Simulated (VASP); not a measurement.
Calculation: PBE GGA with D3 dispersion (zero damping), VASP's PBE PAW potentials (set 64) (plane waves; VASP).

The input files of a VASP run:

**POSCAR**
```
Ho
3.5618320
  0.5000000192  -0.8660254520   0.0000000000
  0.5000000192   0.8660254520   0.0000000000
  0.0000000000   0.0000000000   1.5321786882
Ho
2
direct
  0.3333330000   0.6666670000   0.2500000000
  0.6666670000   0.3333330000   0.7500000000
```

File KPOINTS:
```
k-points along high-symmetry lines
10
Line-mode
Reciprocal
  0.000000   0.000000   0.000000 ! GAMMA
 -0.000000   0.500000   0.000000 ! M

 -0.000000   0.500000   0.000000 ! M
 -0.333333   0.666667   0.000000 ! K

 -0.333333   0.666667   0.000000 ! K
  0.000000   0.000000   0.000000 ! GAMMA

  0.000000   0.000000   0.000000 ! GAMMA
  0.000000   0.000000   0.500000 ! A

  0.000000   0.000000   0.500000 ! A
 -0.000000   0.500000   0.500000 ! L

 -0.000000   0.500000   0.500000 ! L
 -0.333333   0.666667   0.500000 ! H

 -0.333333   0.666667   0.500000 ! H
  0.000000   0.000000   0.500000 ! A

 -0.000000   0.500000   0.500000 ! L
 -0.000000   0.500000   0.000000 ! M

 -0.333333   0.666667   0.500000 ! H
 -0.333333   0.666667   0.000000 ! K
```

### INCAR
```
NELM = 100   ! most electronic steps
SIGMA = 0.05
LWAVE = .FALSE.
LORBIT = 11   ! lm-projected
LCHARG = .FALSE.
SYSTEM = Ho
ICHARG = 11
LMAXMIX = 6   ! l cut-off of mixed one-centre charges
EDIFF = 1E-7   ! SCF stop (eV)
LREAL = .FALSE.
ISMEAR = 0   ! Gaussian
IVDW = 11
GGA = PE
PREC = Accurate
ALGO = Normal
LASPH = .TRUE.   ! aspherical one-centre terms
ENCUT = 520   ! plane-wave cut-off (eV)
```

POTCAR, in this order: Ho_3 (PBE.64 set). Program: vasp_std. Read from the step before: CHGCAR.

Output

### OSZICAR
```
       N       E                     dE             d eps       ncg     rms          rms(c)
DAV:   1     0.891157804306E+02    0.89116E+02   -0.83122E+03  2622   0.130E+03
DAV:   2    -0.385016806467E+01   -0.92966E+02   -0.91318E+02  3332   0.556E+02
DAV:   3    -0.909729191721E+01   -0.52471E+01   -0.49695E+01  3880   0.986E+01
DAV:   4    -0.931761406460E+01   -0.22032E+00   -0.20362E+00  4048   0.129E+01
DAV:   5    -0.932291396836E+01   -0.52999E-02   -0.51798E-02  3901   0.214E+00
DAV:   6    -0.932306591109E+01   -0.15194E-03   -0.15110E-03  3965   0.301E-01
DAV:   7    -0.932307192558E+01   -0.60145E-05   -0.60099E-05  3898   0.536E-02
DAV:   8    -0.932307221187E+01   -0.28629E-06   -0.28619E-06  3482   0.865E-03
DAV:   9    -0.932307222701E+01   -0.15138E-07   -0.15548E-07  2514   0.203E-03
   1 F= -.99547621E+01 E0= -.99521432E+01  d E =-.523787E-02
```

### OUTCAR
```
 val. band max:        3.2214912985   @ k =   0.0000   0.3889   0.0000

 cond. band min:       3.2796884427   @ k =   0.0000   0.5000   0.5000



 k-point     1 :       0.0000    0.0000    0.0000
  band No.  band energies     occupation
      1     -21.1184      2.00000
      2     -20.5072      2.00000
      3     -20.5072      2.00000
      4     -20.3768      2.00000
      5     -20.3768      2.00000
      6     -20.3099      2.00000
      7      -2.1888      2.00000
      8       0.9434      2.00000
      9       4.6242      0.00000
     10       5.0510      0.00000
     11       5.0511      0.00000
     12       5.6850      0.00000
     13       5.8524      0.00000

 k-point     2 :       0.0000    0.0556    0.0000
  band No.  band energies     occupation
      1     -21.1112      2.00000
      2     -20.5207      2.00000
      3     -20.5121      2.00000
      4     -20.3915      2.00000
      5     -20.3783      2.00000
      6     -20.3137      2.00000
      7      -2.1126      2.00000
      8       1.0162      2.00000
      9       4.5233      0.00000
     10       4.8405      0.00000
     11       5.1230      0.00000
     12       5.7567      0.00000
     13       5.8400      0.00000

 k-point     3 :       0.0000    0.1111    0.0000
  band No.  band energies     occupation
      1     -21.0902      2.00000
      2     -20.5598      2.00000
      3     -20.5260      2.00000
      4     -20.4331      2.00000
      5     -20.3828      2.00000
      6     -20.3251      2.00000
      7      -1.8889      2.00000
      8       1.2248      2.00000
      9       4.2444      0.00000
     10       4.4400      0.00000
     11       5.3376      0.00000
     12       5.5114      0.00000
     13       5.9008      0.00000

 k-point     4 :       0.0000    0.1667    0.0000
  band No.  band energies     occupation
      1     -21.0566      2.00000
      2     -20.6198      2.00000
      3     -20.5467      2.00000
      4     -20.4953      2.00000
...
```

The 4f electrons are frozen in the core of the lanthanide potential, so 4f levels and their magnetism are missing. Ho is a metal here: the "val. band max" and "cond. band min" lines only sort levels on the k-points of the path by occupation, and the space between them is no band gap. The density is held fixed in this step, so its total energy and stress have no physical meaning.

The compound is Ho in the hcp structure. It was relaxed first.
